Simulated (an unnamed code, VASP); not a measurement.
**Mo (111) in two plane-wave programs**

Wanted: the spread between two codes on one cell, functional and k mesh. The cell is taken from a series of runs on this material, whose earlier steps may have relaxed, scaled, displaced or heated it; both programs get it as it stands.

Calculated with the unnamed code; plane waves, with VASP 6.6.1 beside it; PBE, spin-orbit coupling.

## Step 1: The structure

The cell holds 13 atoms: 13 Mo. Cell: a = 4.455 Å, b = 4.455 Å, c = 26.912 Å, α = 90.0°, β = 90.0°, γ = 120.0°. Vacuum lies along c.

## Step 2: VASP: single point, PBE, spin-orbit coupling

A single point takes one fixed geometry, so differences don't come from the geometry; what else differs is listed under the comparison.

Lines of VASP's logs that name or quote its potential files are left out.

Input file INCAR:

```
SYSTEM = Mo
PREC = Accurate
ENCUT = 400
EDIFF = 1E-06
NELM = 200
ISMEAR = 1
SIGMA = 0.1
LREAL = .FALSE.
ALGO = Normal
GGA = PE
LNONCOLLINEAR = .TRUE.
MAGMOM = 0 0 0 0 0 0 0 0 0 0 0 0 0 0 0 0 0 0 0 0 0 0 0 0 0 0 0 0 0 0 0 0 0 0 0 0 0 0 0
NBANDS = 224
GGA_COMPAT = .FALSE.
LASPH = .TRUE.
LSORBIT = .TRUE.
LMAXMIX = 4
LORBIT = 11
LWAVE = .FALSE.
LCHARG = .FALSE.
ISIF = 2
LDIPOL = .TRUE.
IDIPOL = 3
DIPOL = 0.5 0.5 0.5
LVHAR = .TRUE.
NELMDL = -8
KPAR = 4
```

Input file POSCAR:

```
Mo
1.0
    4.4547727215      0.0000000000      0.0000000000
   -2.2273863607      3.8579463449      0.0000000000
    0.0000000000      0.0000000000     26.9119200877
Mo
13
Direct
    0.0000000000      0.0000000000      0.3051147850
    0.3333333333      0.6666666667      0.3324921061
    0.6666666667      0.3333333333      0.3598200132
    0.0000000000      0.0000000000      0.3972476202
    0.3333333333      0.6666666667      0.4305098266
    0.6666666667      0.3333333333      0.4653409565
    0.0000000000      0.0000000000      0.5000000000
    0.3333333333      0.6666666667      0.5346590435
    0.6666666667      0.3333333333      0.5694901734
    0.0000000000      0.0000000000      0.6027523798
    0.3333333333      0.6666666667      0.6401799868
    0.6666666667      0.3333333333      0.6675078939
    0.0000000000      0.0000000000      0.6948852150
```

Input file KPOINTS:

```
Automatic mesh
0
Gamma
12 12 1
0 0 0
```

The projector-augmented-wave data sets are Mo_sv (PBE family, release 64).

On the command line:

```
$ mpirun -np 4 vasp_ncl
```

Numbers of over 12 decimals in the logs are rounded to 6 here.

Log:

```text
[banner, memory and clock lines left out]
running    4 mpi-ranks, on    1 nodes
 distrk:  each k-point on    1 cores,    4 groups
 distr:  one band on    1 cores,    1 groups

 POSCAR found type information on POSCAR Mo
 POSCAR found :  1 types and      13 ions
 LDA part: xc-table for (Slater+PW92), standard interpolation
 POSCAR, INCAR and KPOINTS ok, starting setup
 FFT: planning ... GRIDC
 FFT: planning ... GRID_SOFT
 FFT: planning ... GRID
 WAVECAR not read
 entering main loop
       N       E                     dE             d eps       ncg     rms          rms(c)
DAV:   1     0.184501733432E+04    0.18450E+04   -0.10625E+05 10648   0.126E+03
DAV:   2    -0.717553887530E+02   -0.19168E+04   -0.18538E+04  9480   0.438E+02
DAV:   3    -0.145063238886E+03   -0.73308E+02   -0.70317E+02 11448   0.736E+01
DAV:   4    -0.147746482844E+03   -0.26832E+01   -0.26171E+01 11032   0.105E+01
DAV:   5    -0.147860845452E+03   -0.11436E+00   -0.11311E+00 11488   0.178E+00
DAV:   6    -0.147865439958E+03   -0.45945E-02   -0.45655E-02 11088   0.327E-01
DAV:   7    -0.147865767315E+03   -0.32736E-03   -0.32617E-03 10872   0.699E-02
DAV:   8    -0.147865791513E+03   -0.24198E-04   -0.24138E-04  9768   0.159E-02    0.491E+01
DAV:   9    -0.147798166961E+03    0.67625E-01   -0.64657E+01 11288   0.291E+01    0.258E+01
DAV:  10    -0.203600560882E+03   -0.55802E+02   -0.31112E+02 11496   0.637E+01    0.482E+01
DAV:  11    -0.156038836903E+03    0.47562E+02   -0.21716E+02 11088   0.382E+01    0.304E+01
DAV:  12    -0.138379670013E+03    0.17659E+02   -0.54710E+01 11120   0.201E+01    0.107E+01
DAV:  13    -0.137651049440E+03    0.72862E+00   -0.53273E+00 11480   0.567E+00    0.766E+00
DAV:  14    -0.137579228779E+03    0.71821E-01   -0.34080E-01 11104   0.194E+00    0.665E+00
[...]
DAV:  29    -0.137073651256E+03   -0.48674E-04   -0.10122E-05  8640   0.886E-03    0.474E-03
DAV:  30    -0.137073687713E+03   -0.36457E-04   -0.43423E-06  7328   0.343E-03    0.541E-03
DAV:  31    -0.137073716377E+03   -0.28664E-04   -0.26388E-06  7208   0.442E-03    0.293E-03
DAV:  32    -0.137073737691E+03   -0.21314E-04   -0.81822E-07  6592   0.169E-03    0.133E-03
DAV:  33    -0.137073749664E+03   -0.11973E-04   -0.51565E-07  6424   0.143E-03    0.169E-03
DAV:  34    -0.137073757709E+03   -0.80453E-05   -0.56040E-07  6600   0.795E-04    0.108E-03
DAV:  35    -0.137073760408E+03   -0.26994E-05   -0.18051E-07  6072   0.806E-04    0.203E-04
DAV:  36    -0.137073760830E+03   -0.42194E-06   -0.36395E-08  5368   0.349E-04
   1 F= -.13707376E+03 E0= -.13707323E+03  d E =-.159642E-02  mag=    -0.0000     0.0000    -0.0000
```

From OUTCAR (step 2):

```text
ion  position               nearest neighbor table
   1  0.000  0.000  0.305-   4 2.48   2 2.68   2 2.68   2 2.68   3 2.96   3 2.96   3 2.96
   2  0.333  0.667  0.332-   5 2.64   3 2.68   3 2.68   3 2.68   1 2.68   1 2.68   1 2.68   4 3.11
                             4 3.11   4 3.11
   3  0.667  0.333  0.360-   2 2.68   2 2.68   2 2.68   4 2.76   4 2.76   4 2.76   6 2.84   1 2.96
                             1 2.96   1 2.96   5 3.20   5 3.20   5 3.20
   4  0.000  0.000  0.397-   1 2.48   5 2.72   5 2.72   5 2.72   3 2.76   3 2.76   3 2.76   7 2.77
                             2 3.11   2 3.11   2 3.11   6 3.16   6 3.16   6 3.16
   5  0.333  0.667  0.431-   2 2.64   4 2.72   4 2.72   4 2.72   6 2.74   6 2.74   6 2.74   8 2.80
                             7 3.18   7 3.18   7 3.18   3 3.20   3 3.20   3 3.20
   6  0.667  0.333  0.465-   7 2.74   7 2.74   7 2.74   5 2.74   5 2.74   5 2.74   9 2.80   3 2.84
                             4 3.16   4 3.16   4 3.16   8 3.18   8 3.18   8 3.18
   7  0.000  0.000  0.500-   6 2.74   8 2.74   8 2.74   6 2.74   6 2.74   8 2.74   4 2.77  10 2.77
                             9 3.18   5 3.18   9 3.18   5 3.18   5 3.18   9 3.18
   8  0.333  0.667  0.535-   7 2.74   7 2.74   7 2.74   9 2.74   9 2.74   9 2.74   5 2.80  11 2.84
                            10 3.16  10 3.16  10 3.16   6 3.18   6 3.18   6 3.18
   9  0.667  0.333  0.569-  12 2.64  10 2.72  10 2.72  10 2.72   8 2.74   8 2.74   8 2.74   6 2.80
                             7 3.18   7 3.18   7 3.18  11 3.20  11 3.20  11 3.20
  10  0.000  0.000  0.603-  13 2.48   9 2.72   9 2.72   9 2.72  11 2.76  11 2.76  11 2.76   7 2.77
                            12 3.11  12 3.11  12 3.11   8 3.16   8 3.16   8 3.16
  11  0.333  0.667  0.640-  12 2.68  12 2.68  12 2.68  10 2.76  10 2.76  10 2.76   8 2.84  13 2.96
                            13 2.96  13 2.96   9 3.20   9 3.20   9 3.20
  12  0.667  0.333  0.668-   9 2.64  11 2.68  11 2.68  11 2.68  13 2.68  13 2.68  13 2.68  10 3.11
                            10 3.11  10 3.11
  13  0.000  0.000  0.695-  10 2.48  12 2.68  12 2.68  12 2.68  11 2.96  11 2.96  11 2.96

  LATTYP: Found a hexagonal cell.
 ALAT       =     4.4547727215
 C/A-ratio  =     6.0411432345

 Subroutine GETGRP returns: Found 12 space group operations
 (whereof 12 operations were pure point group operations)

The static configuration has the point symmetry D_3d.

 Found     19 irreducible k-points:

   k-points           NKPTS =     19   k-points in BZ     NKDIM =     19   number of bands    NBANDS=    224

   dimension x,y,z NGX =    30 NGY =   30 NGZ =  180
   dimension x,y,z NGXF=    60 NGYF=   60 NGZF=  360

   ENCUT  =  400.0 eV  29.40 Ry    5.42 a.u.   7.26  7.26 43.89*2*pi/ulx,y,z

   NELECT =     182.0000    total number of electrons

 k-points in reciprocal lattice and weights: Automatic mesh
   0.00000000  0.00000000  0.00000000       0.007
   0.08333333  0.00000000  0.00000000       0.042
   0.16666667  0.00000000  0.00000000       0.042
   0.25000000 -0.00000000  0.00000000       0.042
   0.33333333  0.00000000  0.00000000       0.042
   0.41666667 -0.00000000  0.00000000       0.042
   0.50000000 -0.00000000  0.00000000       0.021
   0.08333333  0.08333333  0.00000000       0.042
   0.16666667  0.08333333  0.00000000       0.083
[...]
0.33333333  0.25000000  0.00000000       0.083
   0.33333333  0.33333333  0.00000000       0.014

 dipolmoment           0.000000      0.000000      0.000000 electrons x Angstroem

 average (electrostatic) potential at core
       1 -78.1004       2 -78.1257       3 -78.3882       4 -78.3282       5 -78.4558
       6 -78.3348       7 -78.4100       8 -78.3348       9 -78.4558      10 -78.3282
      11 -78.3882      12 -78.1257      13 -78.1004

 E-fermi :   3.3685

 k-point     1 :       0.0000    0.0000    0.0000
  band No.  band energies     occupation
    ...
    178       2.2377      1.00000
    179       2.3920      1.00000
    180       2.3920      1.00000
    181       2.7071      1.00000
    182       2.7071      1.00000
    183       3.4833     -0.03446
    184       3.4833     -0.03446
    185       4.4193     -0.00000
    186       4.4193     -0.00000
    187       4.6291     -0.00000
    ...

 k-point     2 :       0.0833    0.0000    0.0000
  band No.  band energies     occupation
    ...
    178       2.3834      1.00000
    179       2.4904      1.00000
    180       2.4904      1.00000
    181       2.7319      1.00000
    182       2.7319      1.00000
    183       3.5030     -0.03356
    184       3.5030     -0.03356
    185       4.3854     -0.00000
    186       4.3854     -0.00000
    187       4.4972     -0.00000
    ...

 k-point     3 :       0.1667    0.0000    0.0000
  band No.  band energies     occupation
    ...
    178       2.7399      1.00000
    179       2.8280      1.00000
    180       2.8280      1.00000
    181       2.8625      1.00000
    182       2.8625      1.00000
    183       3.5904     -0.00370
    184       3.5904     -0.00370
    185       4.1034     -0.00000
    186       4.1034     -0.00000
    187       4.2107     -0.00000
    ...

  Total       -4.5823809     -4.5823809     -0.6705927     -0.0000000     -0.0000000     -0.0000000
  in kB      -15.8735971    -15.8735971     -2.3229667     -0.0000000     -0.0000000     -0.0000000
  external PRESSURE =     -11.3567203 kB  Pullay stress =       0.0000000 kB

  energy-cutoff  :      400.00
  volume of cell :      462.52
      direct lattice vectors                 reciprocal lattice vectors
     4.454772722  0.000000000  0.000000000     0.224478343  0.129602632  0.000000000
    -2.227386361  3.857946345  0.000000000     0.000000000  0.259205264  0.000000000
     0.000000000  0.000000000 26.911920088     0.000000000  0.000000000  0.037158255

 POSITION                                       TOTAL-FORCE (eV/Angst)
 -----------------------------------------------------------------------------------
      0.00000      0.00000      8.21122         0.000000      0.000000     -0.060528
     -0.00000      2.57196      8.94800        -0.000000      0.000000     -0.023251
      2.22739      1.28598      9.68345         0.000000      0.000000      0.000391
      0.00000      0.00000     10.69070         0.000000      0.000000      0.029226
     -0.00000      2.57196     11.58585         0.000000      0.000000      0.003059
      2.22739      1.28598     12.52322         0.000000      0.000000      0.001494
      0.00000      0.00000     13.45596         0.000000      0.000000      0.000000
     -0.00000      2.57196     14.38870         0.000000     -0.000000     -0.001494
      2.22739      1.28598     15.32607        -0.000000     -0.000000     -0.003059
      0.00000      0.00000     16.22122         0.000000     -0.000000     -0.029226
     -0.00000      2.57196     17.22847        -0.000000     -0.000000     -0.000391
      2.22739      1.28598     17.96392         0.000000      0.000000      0.023251
      0.00000      0.00000     18.70070         0.000000      0.000000      0.060528
 -----------------------------------------------------------------------------------
    total drift:                                0.000000      0.000000      0.000000

  FREE ENERGIE OF THE ION-ELECTRON SYSTEM (eV)
  ---------------------------------------------------
  free  energy   TOTEN  =      -137.0737608304 eV

  energy  without entropy=     -137.0721644137  energy(sigma->0) =     -137.07322869

 vacuum level on the upper side and lower side of the slab         7.259         7.259

 Spin-Orbit-Coupling matrix elements
 Ion:    1  E_soc:     -0.2114708
 Ion:    2  E_soc:     -0.2089479
 Ion:    3  E_soc:     -0.2066650
 Ion:    4  E_soc:     -0.2053273
 Ion:    5  E_soc:     -0.2046502
 Ion:    6  E_soc:     -0.2059580
 Ion:    7  E_soc:     -0.2061749
 Ion:    8  E_soc:     -0.2059580
 Ion:    9  E_soc:     -0.2046502
 Ion:   10  E_soc:     -0.2053273
 Ion:   11  E_soc:     -0.2066650
 Ion:   12  E_soc:     -0.2089479
 Ion:   13  E_soc:     -0.2114708

 total charge
# of ion       s       p       d       tot
------------------------------------------
    1        2.383   6.080   4.045  12.508
    2        2.411   6.162   4.008  12.580
    3        2.371   6.185   3.892  12.448
    4        2.389   6.216   3.960  12.564
    5        2.386   6.208   3.892  12.486
    6        2.370   6.198   3.885  12.453
    7        2.374   6.198   3.886  12.458
    8        2.370   6.198   3.885  12.453
    9        2.386   6.208   3.892  12.486
   10        2.389   6.216   3.960  12.564
   11        2.371   6.185   3.892  12.448
   12        2.411   6.162   4.008  12.580
   13        2.383   6.080   4.045  12.508
--------------------------------------------------
tot         30.993  80.293  51.249 162.535

 magnetization (x)
# of ion       s       p       d       tot
------------------------------------------
    1        0.000   0.000  -0.000  -0.000
    2       -0.000   0.000  -0.000  -0.000
    3        0.000  -0.000   0.000  -0.000
    4        0.000   0.000   0.000   0.000
    5        0.000   0.000  -0.000  -0.000
    6        0.000  -0.000  -0.000  -0.000
    7        0.000   0.000  -0.000  -0.000
    8        0.000   0.000  -0.000  -0.000
    9        0.000   0.000  -0.000  -0.000
   10        0.000   0.000   0.000   0.000
   11        0.000  -0.000   0.000  -0.000
   12       -0.000   0.000  -0.000  -0.000
   13       -0.000   0.000  -0.000  -0.000
--------------------------------------------------
tot         -0.000   0.000  -0.000  -0.000

 magnetization (y)
# of ion       s       p       d       tot
------------------------------------------
    1        0.000   0.000   0.000   0.000
    2        0.000   0.000  -0.000  -0.000
    3        0.000   0.000   0.000   0.000
    4        0.000   0.000  -0.000  -0.000
    5        0.000   0.000   0.000   0.000
    6        0.000   0.000   0.000   0.000
    7        0.000   0.000   0.000   0.000
    8        0.000   0.000   0.000   0.000
    9        0.000   0.000   0.000   0.000
   10        0.000   0.000  -0.000  -0.000
   11        0.000  -0.000  -0.000  -0.000
   12        0.000   0.000   0.000   0.000
   13        0.000   0.000  -0.000  -0.000
--------------------------------------------------
tot          0.000   0.000  -0.000  -0.000

 magnetization (z)
# of ion       s       p       d       tot
------------------------------------------
    1        0.000   0.000   0.000   0.000
    2        0.000   0.000   0.000   0.000
    3        0.000   0.000   0.000   0.000
    4        0.000   0.000   0.000   0.000
    5        0.000   0.000   0.000   0.000
    6        0.000   0.000   0.000   0.000
    7       -0.000   0.000  -0.000  -0.000
    8        0.000   0.000   0.000   0.000
    9        0.000   0.000   0.000   0.000
   10        0.000   0.000   0.000   0.000
   11        0.000   0.000   0.000   0.000
   12        0.000   0.000   0.000   0.000
   13        0.000   0.000   0.000   0.000
--------------------------------------------------
tot         -0.000   0.000  -0.000  -0.000

[... 3 further parts left out ...]
```

(Part 1 of 2 ends here.)

[Lines on the potential files, build, host, timing and source positions are cut from VASP's logs without a mark.]

[Logs are printed without paths, hosts, clocks, repeated set-up lines and the standing remarks that a program may print on its own settings, such as how far it seeks lower states.]

[Hosts, paths, dates, database ids (printed as entryN), source tags and the programs' standing remarks are cut or masked in the printed files.]

[VASP runs that did not converge can be left out without a line of their own.]
